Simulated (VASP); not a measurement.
# HoSe (Fm-3m) in VASP: single point with PBE

Aim: the single point of HoSe with PBE.

Everything below comes from runs of VASP 6.6.1. Logs are shortened: lines on timing, memory, paths and dates and some standing lists are left out, and cuts for length are marked.

### Step 1. Starting point

It takes space group Fm-3m (No. 225, cubic). Conventional cell: a = 5.680 Å, b = 5.680 Å, c = 5.680 Å, α = 90.00°, β = 90.00°, γ = 90.00°. Around Ho (site symmetry m-3m) lie 6 Se at 2.84 Å. Se (site symmetry m-3m) has 6 Ho at 2.84 Å as nearest neighbours.

The cell comes from a database or a generator and needn't be the stable form of this composition.

### Step 2. Single point, PBE, collinear spin, typed start

The input, INCAR:

```
  ALGO = Normal
  EDIFF = 1E-6
  ENCUT = 520
  GGA = PE
  ISIF = 2
  ISMEAR = 0
  ISPIN = 2
  LASPH = True
  LCHARG = False
  LMAXMIX = 6
  LORBIT = 11
  LREAL = False
  LWAVE = False
  MAGMOM = 4 0
  NBANDS = 24
  NELM = 150
  PREC = Accurate
  SIGMA = 0.05
```

The input, KPOINTS:

```
k-points
0
Gamma
  8 8 8
```

The input, POSCAR:

```
HoSe
1.0
    0.0000000000      2.8399998347      2.8399998347
    2.8399998347      0.0000000000      2.8399998347
    2.8399998347      2.8399998347      0.0000000000
Ho Se
1 1
Direct
    0.5000000000      0.5000000000      0.5000000000
    0.0000000000      0.0000000000      0.0000000000
```

Potentials or basis: VASP PAW PBE potentials, release 64 (Ho, Se).

On the command line:

```console
cat potpaw_PBE.64/Ho/POTCAR potpaw_PBE.64/Se/POTCAR > POTCAR
mpirun -np 1 vasp_std > vasp.out
```

OUTCAR:

```text
EDIFF = 1E-6
   ENCUT = 520
   GGA = PE
   ISIF = 2
   ISMEAR = 0
   ISPIN = 2
   LASPH = True
   LORBIT = 11
   LREAL = False
   NELM = 150
   PREC = Accurate

 ion  position               nearest neighbor table
   1  0.500  0.500  0.500-   2 2.84   2 2.84   2 2.84   2 2.84   2 2.84   2 2.84
   2  0.000  0.000  0.000-   1 2.84   1 2.84   1 2.84   1 2.84   1 2.84   1 2.84

  LATTYP: Found a face centered cubic cell.
 ALAT       =     5.6799996694

  Lattice vectors:

 A1 = (   0.0000000000,   2.8399998347,   2.8399998347)
 A2 = (   2.8399998347,   0.0000000000,   2.8399998347)
 A3 = (   2.8399998347,   2.8399998347,   0.0000000000)

Analysis of symmetry for initial positions (statically):
=====================================================================
 Subroutine PRICEL returns:
 Original cell was already a primitive cell.

 Routine SETGRP: Setting up the symmetry group for a
 face centered cubic supercell.

 Subroutine GETGRP returns: Found 48 space group operations
 (whereof 48 operations were pure point group operations)
 out of a pool of 48 trial point group operations.

The static configuration has the point symmetry O_h .

Analysis of symmetry for dynamics (positions and initial velocities):
=====================================================================
 Subroutine PRICEL returns:
 Original cell was already a primitive cell.

 Routine SETGRP: Setting up the symmetry group for a
 face centered cubic supercell.

 Subroutine GETGRP returns: Found 48 space group operations
 (whereof 48 operations were pure point group operations)
 out of a pool of 48 trial point group operations.

The dynamic configuration has the point symmetry O_h .

Analysis of structural, dynamic, and magnetic symmetry:
=====================================================================
 Subroutine PRICEL returns:
 Original cell was already a primitive cell.

 Routine SETGRP: Setting up the symmetry group for a
 face centered cubic supercell.

 Subroutine GETGRP returns: Found 48 space group operations
 (whereof 48 operations were pure point group operations)
 out of a pool of 48 trial point group operations.

The overall configuration has the point symmetry O_h .

 Subroutine INISYM returns: Found 48 space group operations
 (whereof 48 operations are pure point group operations),
 and found     1 'primitive' translations

----------------------------------------------------------------------------------------

                                     Primitive cell

  volume of cell :      45.8126

  direct lattice vectors                    reciprocal lattice vectors
     0.000000000  2.839999835  2.839999835    -0.176056348  0.176056348  0.176056348
     2.839999835  0.000000000  2.839999835     0.176056348 -0.176056348  0.176056348
     2.839999835  2.839999835  0.000000000     0.176056348  0.176056348 -0.176056348

  length of vectors
     4.016366283  4.016366283  4.016366283     0.304938540  0.304938540  0.304938540

  position of ions in fractional coordinates (direct lattice)
     0.500000000  0.500000000  0.500000000
     0.000000000  0.000000000  0.000000000

  ion indices of the primitive-cell ions
   primitive index   ion index
                 1           1
                 2           2

----------------------------------------------------------------------------------------

 KPOINTS: k-points

Automatic generation of k-mesh.
 Grid dimensions read from file:
 generate k-points for:    8    8    8

 Generating k-lattice:

  Cartesian coordinates                     Fractional coordinates (reciprocal lattice)
    -0.022007044  0.022007044  0.022007044     0.125000000  0.000000000  0.000000000
     0.022007044 -0.022007044  0.022007044     0.000000000  0.125000000  0.000000000
     0.022007044  0.022007044 -0.022007044     0.000000000  0.000000000  0.125000000

  Length of vectors
     0.038117318  0.038117318  0.038117318

  Shift w.r.t. Gamma in fractional coordinates (k-lattice)
     0.000000000  0.000000000  0.000000000

 Subroutine IBZKPT returns following result:
 ===========================================

 Found     29 irreducible k-points:

 Following reciprocal coordinates:
            Coordinates               Weight
  0.000000  0.000000  0.000000      1.000000
  0.125000  0.000000  0.000000      8.000000
  0.250000  0.000000  0.000000      8.000000
  0.375000  0.000000  0.000000      8.000000
  0.500000  0.000000  0.000000      4.000000
  0.125000  0.125000  0.000000      6.000000
[... 16 lines left out ...]
  0.500000  0.250000  0.125000     48.000000
 -0.375000  0.250000  0.125000     24.000000
 [... further k-points ...]
   k-points           NKPTS =     29   k-points in BZ     NKDIM =     29   number of bands    NBANDS=     24
   number of dos      NEDOS =    301   number of ions     NIONS =      2
   total plane-waves  NPLWV =  27000
   dimension x,y,z NGX =    30 NGY =   30 NGZ =   30
   dimension x,y,z NGXF=    60 NGYF=   60 NGZF=   60
   ions per type =               1   1
   NGX,Y,Z   is equivalent  to a cutoff of  12.42, 12.42, 12.42 a.u.
   NGXF,Y,Z  is equivalent  to a cutoff of  24.84, 24.84, 24.84 a.u.
 SYSTEM =  unknown system
   PREC   = accura    normal or accurate (medium, high low for compatibility)
   ISTART =      0    job   : 0-new  1-cont  2-samecut
   ICHARG =      2    charge: 1-file 2-atom 10-const
   ISPIN  =      2    spin polarized calculation?
   LNONCOLLINEAR =      F non collinear calculations
   LSORBIT =      F    spin-orbit coupling
   LASPH  =      T    aspherical Exc in radial PAW
   ENCUT  =  520.0 eV  38.22 Ry    6.18 a.u.   7.47  7.47  7.47*2*pi/ulx,y,z
   NELM   =    150;   NELMIN=  2; NELMDL= -5     # of ELM steps
   EDIFF  = 0.1E-05   stopping-criterion for ELM
   LREAL  =      F    real-space projection
   EDIFFG = 0.1E-04   stopping-criterion for IOM
   NSW    =      0    number of steps for IOM
   IBRION =     -1    ionic relax: 0-MD 1-quasi-New 2-CG
   NFREE  =      0    steps in history (QN), initial steepest desc. (CG)
   ISIF   =      2    stress and relaxation
   ISYM   =      2    0-nonsym 1-usesym 2-fastsym
   POTIM  = 0.5000    time-step for ionic-motion
   TEBEG  =    0.0;   TEEND  =   0.0 temperature during run
   PSTRESS=    0.0 pullay stress
   NELECT =      27.0000    total number of electrons
   NUPDOWN=      -1.0000    fix difference up-down
   EMIN   =  10.00;   EMAX   =-10.00  energy-range for DOS
   EFERMI =   0.00;   METHOD = LEGACY
   ISMEAR =     0;   SIGMA  =   0.05  broadening in eV -4-tet -1-fermi 0-gaus
   EFERMI_NEDOS =   21; number of points for ismear=-14 and -15
   IALGO  =     38    algorithm
   IMIX   =      4    mixing-type and parameters
     AMIX     =   0.40;   BMIX     =  1.00
     AMIX_MAG =   1.60;   BMIX_MAG =  1.00
  volume/ion in A,a.u.               =      22.91       154.58
  Fermi-wavevector in a.u.,A,eV,Ry     =   1.372570  2.593781 25.632667  1.883948
  Thomas-Fermi vector in A             =   2.498165
   LORBIT       =     11    0 simple, 1 ext, 2 COOP (PROOUT), +10 PAW based schemes
   GGA     = PE    functional components
   LHFCALC =     F    Hartree Fock is set to
   AEXX    =    0.0000 exact exchange contribution
   IVDW    =     0    specifies the selected vdW correction
   LEPSILON=     F    determine dielectric tensor
   LRPA    =     F    only Hartree local field effects (RPA)
 spin polarized calculation
 Gauss-broadening in eV      SIGMA  =   0.05
  energy-cutoff  :      520.00
  volume of cell :       45.81
 maximum number of plane-waves:      1249
 NGX is ok and might be reduce to    30
   NGX = 15   NGY = 15   NGZ = 15

 number of electron      27.0000012 magnetization       3.3854227

 Free energy of the ion-electron system (eV)
  ---------------------------------------------------
  ext. energy  EPLUGINS =         0.00000000
  ---------------------------------------------------
  free energy    TOTEN  =       -13.79649469 eV

  energy without entropy =      -13.79021744  energy(sigma->0) =      -13.79335607

 E-fermi :   5.2483     XC(G=0): -10.6710

 val. band max:        5.2462133280   @ k =  -0.3750   0.2500   0.1250
 cond. band min:       5.2582207933   @ k =  -0.1250   0.1250   0.0000
 fundamental gap:      0.0120074653
 Fermi energy:         5.2482662549

 spin component 1

 k-point     1 :       0.0000    0.0000    0.0000
  band No.  band energies     occupation
      1     -43.2666      1.00000
      2     -18.2482      1.00000
      3     -18.2481      1.00000
      4     -18.2481      1.00000
      5      -9.6473      1.00000
      6       1.4556      1.00000
[... 16 lines left out ...]
     23      19.1865      0.00000
     24      19.1865      0.00000
[... 598 lines left out ...]
      2     -18.5111      1.00000
      3     -18.3394      1.00000
      4     -18.2941      1.00000
      5      -8.5798      1.00000
      6      -0.7006      1.00000
[... 16 lines left out ...]
     23      13.7311      0.00000
     24      14.3084      0.00000

 [... further k-points ...]

 spin component 2

 k-point     1 :       0.0000    0.0000    0.0000
  band No.  band energies     occupation
      1     -41.7324      1.00000
      2     -17.1802      1.00000
      3     -17.1802      1.00000
      4     -17.1802      1.00000
      5      -9.6446      1.00000
      6       2.4465      1.00000
[... 16 lines left out ...]
     23      19.5134      0.00000
     24      19.5134      0.00000
[... 598 lines left out ...]
      2     -17.4988      1.00000
      3     -17.2874      1.00000
      4     -17.2339      1.00000
      5      -8.5326      1.00000
      6      -0.6716      1.00000
[... 16 lines left out ...]
     23      13.9270      0.00000
     24      14.5117      0.00000

 [... further k-points ...]
[... 5 lines left out ...]
  --------------------------------------------------------------------------------------
  -------------------------------------------------------------------------------------
  Total        1.7079053      1.7079053      1.7079053      0.0000000     -0.0000000     -0.0000000
  in kB       59.7295756     59.7295756     59.7295756      0.0000000     -0.0000000     -0.0000000
  external PRESSURE =      59.7295756 kB  Pullay stress =       0.0000000 kB

 VOLUME and BASIS-vectors are now :
 -----------------------------------------------------------------------------
  energy-cutoff  :      520.00
  volume of cell :       45.81
      direct lattice vectors                 reciprocal lattice vectors
     0.000000000  2.839999835  2.839999835    -0.176056348  0.176056348  0.176056348
     2.839999835  0.000000000  2.839999835     0.176056348 -0.176056348  0.176056348
     2.839999835  2.839999835  0.000000000     0.176056348  0.176056348 -0.176056348

 POSITION                                       TOTAL-FORCE (eV/Angst)
 -----------------------------------------------------------------------------------
      2.84000      2.84000      2.84000         0.000000     -0.000000      0.000000
      0.00000      0.00000      0.00000        -0.000000      0.000000     -0.000000
 -----------------------------------------------------------------------------------
    total drift:                                0.000000     -0.000000      0.000000

  FREE ENERGIE OF THE ION-ELECTRON SYSTEM (eV)
  ---------------------------------------------------
  free  energy   TOTEN  =       -13.7964946922 eV

  energy  without entropy=      -13.7902174393  energy(sigma->0) =      -13.79335607

 total charge

# of ion       s       p       d       f       tot
--------------------------------------------------
    1        2.047   5.754   0.452  10.356  18.609
    2        1.431   2.515   0.038   0.000   3.983
--------------------------------------------------
tot          3.478   8.268   0.491  10.356  22.593

 magnetization (x)

# of ion       s       p       d       f       tot
--------------------------------------------------
    1        0.001  -0.029  -0.003   3.442   3.410
    2       -0.001  -0.001  -0.005   0.000  -0.006
--------------------------------------------------
tot         -0.000  -0.030  -0.008   3.442   3.404
```

Wall time 81 s (1 thread of Intel Xeon Platinum 8488C (Sapphire Rapids), shared host); peak memory 0.23 GiB.

What came out:

* Free energy: -13.7965 eV
* Pressure: 6.0 GPa
* Band gap on the k mesh: none (metal or under the smearing width)
* Net moment: 3.39 μB per cell
* Site moments: Ho +3.41; Se -0.01 μB
* Valence electrons inside the program's atomic spheres: Ho 18.61; Se 3.98

Caveat: the magnetic or orbital state may not be the lowest; spin-orbit coupling is left out, which moves the levels of the heavy elements; without U or exact exchange the f levels are misplaced, which can shift volumes. The state reached can hang on the start; a lower one may exist.
